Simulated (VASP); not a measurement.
VASP runs on Ru$_{2}$SrGe$_{2}$ (space group I4/mmm) share one base input (LDA (Ceperley-Alder, Perdew-Zunger), plane waves, VASP's LDA PAW potentials (set 64)) and change the settings named in each case.

**POSCAR**
```
Sr(GeRu)2
1
   -2.1524130000     2.1524130000     5.1469730000
    2.1524130000    -2.1524130000     5.1469730000
    2.1524130000     2.1524130000    -5.1469730000
Sr Ge Ru
1 2 2
Direct
  0.0000000000   0.0000000000   0.0000000000
  0.6421800000   0.6421800000   0.0000000000
  0.3578200000   0.3578200000   0.0000000000
  0.7500000000   0.2500000000   0.5000000000
  0.2500000000   0.7500000000   0.5000000000
```

**INCAR**
```
SYSTEM=Sr(GeRu)2
LMAXMIX=4   # l cut-off of mixed one-centre charges
ENCUT=300   # plane-wave cut-off (eV)
ISMEAR=0
ALGO=Normal   # blocked Davidson
LREAL=.FALSE.   # projection in real space or not
LCHARG=.FALSE.
LASPH=.TRUE.
ISIF=2   # forces and stress, cell fixed
NELM=100   # most electronic steps
PREC=Accurate
EDIFF=1E-6   # SCF stop (eV)
SIGMA=0.05   # width (eV)
LWAVE=.FALSE.
```

KPOINTS:
```
Automatic mesh
0
Gamma
6 6 6
0 0 0
```

POTCAR, in this order: Sr_sv Ge_d Ru_pv (LDA.64 set). Program: vasp_std.

```
change                                                                                                                                                  E(σ→0) (eV/atom)  pressure (GPa)  largest force (eV/Å)  −TS (eV)
------------------------------------------------------------------------------------------------------------------------------------------------------  ----------------  --------------  --------------------  --------
base run                                                                                                                                                         -7.2369           -4.61                 0.067   -0.0033
GGA = PS, POTCAR Sr_sv Ge_d Ru_pv (PBE.64 set)                                                                                                                   -6.8965             [?]                   [?]   -0.0033
GGA_COMPAT = .FALSE., LNONCOLLINEAR = .TRUE., LSORBIT = .TRUE., MAGMOM = 0.0 0.0 0.0 0.0 0.0 0.0 0.0 0.0 0.0 0.0 0.0 0.0 0.0 0.0 0.0, program vasp_ncl           -7.3159             [?]                   [?]       [?]
KPOINTS 3×3×3 Γ-centred mesh                                                                                                                                     -7.2462           -4.68                 0.047   -0.0022
```

Problem. What belongs in the gaps?

Solution. 
- GGA = PS, POTCAR Sr_sv Ge_d Ru_pv (PBE.64 set), pressure (GPa): -1.58
- GGA = PS, POTCAR Sr_sv Ge_d Ru_pv (PBE.64 set), largest force (eV/Å): 0.115
- GGA_COMPAT = .FALSE., LNONCOLLINEAR = .TRUE., LSORBIT = .TRUE., MAGMOM = 0.0 0.0 0.0 0.0 0.0 0.0 0.0 0.0 0.0 0.0 0.0 0.0 0.0 0.0 0.0, program vasp_ncl, pressure (GPa): -4.60
- GGA_COMPAT = .FALSE., LNONCOLLINEAR = .TRUE., LSORBIT = .TRUE., MAGMOM = 0.0 0.0 0.0 0.0 0.0 0.0 0.0 0.0 0.0 0.0 0.0 0.0 0.0 0.0 0.0, program vasp_ncl, largest force (eV/Å): 0.053
- GGA_COMPAT = .FALSE., LNONCOLLINEAR = .TRUE., LSORBIT = .TRUE., MAGMOM = 0.0 0.0 0.0 0.0 0.0 0.0 0.0 0.0 0.0 0.0 0.0 0.0 0.0 0.0 0.0, program vasp_ncl, −TS (eV): -0.0032

Energies of different potentials or functionals have different zeros.  At 300 eV the pressure can carry a Pulay error. The largest force is a magnitude: the forces on Ge point the opposite way to the base run's with PBEsol (GGA = PS) and on the 3×3×3 mesh, and the same way with spin–orbit coupling. So the coarser mesh changes the force far more than the column suggests, and more than spin–orbit coupling does.

Left out are runs that ran out of time, are held back, or changed the cell or the kind of run, fixed moments of cells without a moment, rows past the twelfth, gaps on odd meshes, pressures of charged cells and columns that move by less than the noise.

The structure comes from a computed database's Ru2SrGe2 entry (I4/mmm); how it stands against other phases isn't given here. The cell was not relaxed at this level, forces remain on its atoms, its lattice was scaled by up to 2.5 %.
